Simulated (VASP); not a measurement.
# TiAl3P4 (a cell with a defect) in VASP: a series of runs

Runs on TiAl3P4 (a cell with a defect). Level: PBE+U. Tasks: single point.

Everything below comes from runs of VASP 6.6.1. Logs are shortened: lines on timing, memory, paths and dates and some standing lists are left out, and cuts for length are marked.

## 1. The cell of the first run

The cell holds a defect, 8 atoms: a = 5.460 Å, b = 5.460 Å, c = 5.460 Å, α = 90.00°, β = 90.00°, γ = 90.00°.

## 2. Single point, PBE+U, collinear spin, ferromagnetic start

INCAR reads:

```
  ALGO = Normal
  EDIFF = 1E-6
  ENCUT = 400
  GGA = PE
  GGA_COMPAT = F
  ISIF = 2
  ISMEAR = -1
  ISPIN = 2
  LASPH = T
  LCHARG = F
  LDAU = T
  LDAUJ = 0 0 0
  LDAUL = 2 -1 -1
  LDAUPRINT = 1
  LDAUTYPE = 2
  LDAUU = 4 0 0
  LMAXMIX = 4
  LORBIT = 11
  LREAL = F
  LWAVE = F
  MAGMOM = 2 0 0 0 0 0 0 0
  NBANDS = 34
  NELM = 200
  PREC = Accurate
  SIGMA = 0.01
```

KPOINTS reads:

```
k-points
0
Gamma
  1 1 1
```

POSCAR reads:

```
TiAl3P4
1.0
    5.4600000000      0.0000000000      0.0000000000
    0.0000000000      5.4600000000      0.0000000000
    0.0000000000      0.0000000000      5.4600000000
Ti Al P
1 3 4
Direct
    0.0000000000      0.0000000000      0.0000000000
    0.0000000000      0.5000000000      0.5000000000
    0.5000000000      0.0000000000      0.5000000000
    0.5000000000      0.5000000000      0.0000000000
    0.2500000000      0.2500000000      0.2500000000
    0.2500000000      0.7500000000      0.7500000000
    0.7500000000      0.2500000000      0.7500000000
    0.7500000000      0.7500000000      0.2500000000
```

Potentials or basis: VASP PAW PBE potentials, release 64 (Ti_sv, Al, P).

Launch:

```console
$ cat potpaw_PBE.64/Ti_sv/POTCAR potpaw_PBE.64/Al/POTCAR potpaw_PBE.64/P/POTCAR > POTCAR
$ mpirun -np 1 vasp_gam > vasp.out
```

OUTCAR:

```text
EDIFF = 1E-6
   ENCUT = 400
   GGA = PE
   ISIF = 2
   ISMEAR = -1
   ISPIN = 2
   LASPH = T
   LORBIT = 11
   LREAL = F
   NELM = 200
   PREC = Accurate

 ion  position               nearest neighbor table
   1  0.000  0.000  0.000-   5 2.36   6 2.36   7 2.36   8 2.36
   2  0.000  0.500  0.500-   5 2.36   6 2.36   7 2.36   8 2.36
   3  0.500  0.000  0.500-   5 2.36   6 2.36   7 2.36   8 2.36
   4  0.500  0.500  0.000-   5 2.36   6 2.36   7 2.36   8 2.36
   5  0.250  0.250  0.250-   1 2.36   2 2.36   3 2.36   4 2.36
   6  0.250  0.750  0.750-   1 2.36   2 2.36   3 2.36   4 2.36
   7  0.750  0.250  0.750-   1 2.36   2 2.36   3 2.36   4 2.36
   8  0.750  0.750  0.250-   1 2.36   2 2.36   3 2.36   4 2.36

  LATTYP: Found a simple cubic cell.
 ALAT       =     5.4600000000

  Lattice vectors:

 A1 = (   5.4600000000,   0.0000000000,   0.0000000000)
 A2 = (   0.0000000000,   5.4600000000,   0.0000000000)
 A3 = (   0.0000000000,   0.0000000000,   5.4600000000)

Analysis of symmetry for initial positions (statically):
=====================================================================
 Subroutine PRICEL returns:
 Original cell was already a primitive cell.

 Routine SETGRP: Setting up the symmetry group for a
 simple cubic supercell.

 Subroutine GETGRP returns: Found 24 space group operations
 (whereof 24 operations were pure point group operations)
 out of a pool of 48 trial point group operations.

The static configuration has the point symmetry T_d .

Analysis of symmetry for dynamics (positions and initial velocities):
=====================================================================
 Subroutine PRICEL returns:
 Original cell was already a primitive cell.

 Routine SETGRP: Setting up the symmetry group for a
 simple cubic supercell.

 Subroutine GETGRP returns: Found 24 space group operations
 (whereof 24 operations were pure point group operations)
 out of a pool of 48 trial point group operations.

The dynamic configuration has the point symmetry T_d .

Analysis of structural, dynamic, and magnetic symmetry:
=====================================================================
 Subroutine PRICEL returns:
 Original cell was already a primitive cell.

 Routine SETGRP: Setting up the symmetry group for a
 simple cubic supercell.

 Subroutine GETGRP returns: Found 24 space group operations
 (whereof 24 operations were pure point group operations)
 out of a pool of 48 trial point group operations.

The overall configuration has the point symmetry T_d .
[... 166 lines left out ...]
  ext. energy  EPLUGINS =         0.00000000
  ---------------------------------------------------
  free energy    TOTEN  =       -37.73357702 eV

  energy without entropy =      -37.71971407  energy(sigma->0) =      -37.72664554

 E-fermi :   5.8008     XC(G=0):  -9.2855

 val. band max:        5.8007743737   @ k =   0.0000   0.0000   0.0000
 cond. band min:       5.8007745195   @ k =   0.0000   0.0000   0.0000
 fundamental gap:      0.0000001458
 Fermi energy:         5.8007744466

 spin component 1

 k-point     1 :       0.0000    0.0000    0.0000
  band No.  band energies     occupation
      1     -51.8882      1.00000
      2     -28.1868      1.00000
      3     -28.1868      1.00000
      4     -28.1868      1.00000
      5      -6.4431      1.00000
      6      -4.1695      1.00000
[... 24 lines left out ...]
     31       9.4506      0.00000
     32       9.8976      0.00000
 Fermi energy:         5.8007744466

 spin component 2

 k-point     1 :       0.0000    0.0000    0.0000
  band No.  band energies     occupation
      1     -51.4144      1.00000
      2     -27.7070      1.00000
      3     -27.7070      1.00000
      4     -27.7070      1.00000
      5      -6.3974      1.00000
      6      -4.1571      1.00000
[... 24 lines left out ...]
     31       9.9851      0.00000
     32      10.0305      0.00000
 [bands above 32 left out]

------------------------ aborting loop because EDIFF is reached ----------------------------------------

  FORCE on cell =-STRESS in cart. coord.  units (eV):
  Direction    XX          YY          ZZ          XY          YZ          ZX
  --------------------------------------------------------------------------------------
  -------------------------------------------------------------------------------------
  Total        7.3177494      7.3177494      7.3177494      0.0000000      0.0000000     -0.0000000
  in kB       72.0294651     72.0294651     72.0294651      0.0000000      0.0000000     -0.0000000
  external PRESSURE =      72.0294651 kB  Pullay stress =       0.0000000 kB

 VOLUME and BASIS-vectors are now :
 -----------------------------------------------------------------------------
  energy-cutoff  :      400.00
  volume of cell :      162.77
      direct lattice vectors                 reciprocal lattice vectors
     5.460000000  0.000000000  0.000000000     0.183150183  0.000000000  0.000000000
     0.000000000  5.460000000  0.000000000     0.000000000  0.183150183  0.000000000
     0.000000000  0.000000000  5.460000000     0.000000000  0.000000000  0.183150183

 POSITION                                       TOTAL-FORCE (eV/Angst)
 -----------------------------------------------------------------------------------
      0.00000      0.00000      0.00000         0.000000      0.000000     -0.000000
      0.00000      2.73000      2.73000         0.000000      0.000000      0.000000
      2.73000      0.00000      2.73000         0.000000      0.000000     -0.000000
      2.73000      2.73000      0.00000         0.000000      0.000000     -0.000000
      1.36500      1.36500      1.36500         0.221283      0.221283      0.221283
      1.36500      4.09500      4.09500         0.221283     -0.221283     -0.221283
      4.09500      1.36500      4.09500        -0.221283      0.221283     -0.221283
      4.09500      4.09500      1.36500        -0.221283     -0.221283      0.221283
 -----------------------------------------------------------------------------------
    total drift:                                0.000000      0.000000     -0.000000

  FREE ENERGIE OF THE ION-ELECTRON SYSTEM (eV)
  ---------------------------------------------------
  free  energy   TOTEN  =       -37.7335770153 eV

  energy  without entropy=      -37.7197140717  energy(sigma->0) =      -37.72664554

 total charge

# of ion       s       p       d       tot
------------------------------------------
    1        2.193   6.113   1.983  10.289
    2        0.376   0.415   0.000   0.790
    3        0.376   0.415   0.000   0.790
    4        0.376   0.415   0.000   0.790
    5        0.983   1.655   0.000   2.638
    6        0.983   1.655   0.000   2.638
    7        0.983   1.655   0.000   2.638
    8        0.983   1.655   0.000   2.638
--------------------------------------------------
tot          7.250  13.977   1.983  23.210

 magnetization (x)

# of ion       s       p       d       tot
------------------------------------------
    1        0.005   0.005   0.483   0.493
    2        0.032   0.002   0.000   0.033
    3        0.032   0.002   0.000   0.033
    4        0.032   0.002   0.000   0.033
    5       -0.004  -0.017   0.000  -0.021
    6       -0.004  -0.017   0.000  -0.021
    7       -0.004  -0.017   0.000  -0.021
    8       -0.004  -0.017   0.000  -0.021
--------------------------------------------------
tot          0.085  -0.057   0.483   0.511
```

stdout:

```text
POSCAR found type information on POSCAR TiAlP
 POSCAR found :  3 types and       8 ions
 scaLAPACK will be used
 LDA part: xc-table for (Slater+PW92), standard interpolation
 POSCAR, INCAR and KPOINTS ok, starting setup
 FFT: planning ... GRIDC
 FFT: planning ... GRID_SOFT
 FFT: planning ... GRID
 WAVECAR not read
 entering main loop
```

Wall time 17 s (1 thread of Intel Xeon Platinum 8559C (Emerald Rapids), shared host); peak memory 0.22 GiB.

What came out:

| Item | Value |
| --- | --- |
| Free energy | -37.7336 eV |
| Pressure | 7.2 GPa |
| Largest force | 0.383 eV/Å |
| Band gap on the k mesh | zero (filled and empty bands touch) |
| Net moment | 1.00 μB per cell |
| Site moments | Ti +0.49; Al +0.03; P -0.02 μB |
| Valence electrons inside the program's atomic spheres | Ti 10.29; Al 0.79; P 2.64 |

Forces in eV/Å, atoms in the order of the input:
```
Ti   0.000  0.000  0.000
Al   0.000  0.000  0.000
Al   0.000  0.000  0.000
Al   0.000  0.000  0.000
P    0.221  0.221  0.221
P    0.221 -0.221 -0.221
P   -0.221  0.221 -0.221
P   -0.221 -0.221  0.221
```

Eigenvalues of the final occupation matrices:
```tsv
site	spin	trace	eigenvalues
site 1 d	1	1.25	0.21 0.21 0.27 0.27 0.27
site 1 d	2	0.76	0.01 0.01 0.25 0.25 0.25
```

Caveat: the k points lie up to 1.15 Å⁻¹ apart; the U is typed as a test and isn't derived for this compound.

(Continued in part 2 of 2.)
